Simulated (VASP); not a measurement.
GaAs (zinc blende) is relaxed at rising pressure, each step from the one before. Symmetry mostly holds the structure type, and other phases were not tried. The mesh follows the cell, and a change of mesh leaves a small step in the series.

Consider the following.

```
GaAs
1.0
    0.00000     2.83239     2.83239
    2.83239     0.00000     2.83239
    2.83239     2.83239     0.00000
Ga As
1 1
Direct
  0.00000   0.00000   0.00000
  0.25000   0.25000   0.25000
```

Calculation: PBEsol GGA, VASP's PBE PAW potentials (set 64) (plane waves; VASP). Run with 500 eV cut-off, 8×8×8 Γ-centred mesh, Gaussian smearing of 0.050 eV, potentials Ga_d As.

| P (GPa) | V (Å³/atom) | H − H(0) (eV/atom) | space group | k-mesh |
|---|---|---|---|---|
| 0 | 22.72 | 0.000 | F-43m | 8×8×8 |
| 5 | 21.33 | 0.686 | F-43m | 8×8×8 |
| 10 | 20.32 | 1.335 | F-43m | 8×8×8 |
| 20 | (withheld) | (withheld) | F-43m | 9×9×9 |
| 30 | 17.75 | 3.691 | F-43m | 9×9×9 |
| 45 | (withheld) | (withheld) | F-43m | 9×9×9 |

Problem. Fill in the missing entries.

Solution. 
- 45, V (Å³/atom): 16.53
- 45, H − H(0) (eV/atom): 5.293
- 20, V (Å³/atom): 18.83
- 20, H − H(0) (eV/atom): 2.552

Pressures at which the relaxation failed are left out.

The compound is GaAs in the zinc blende structure.
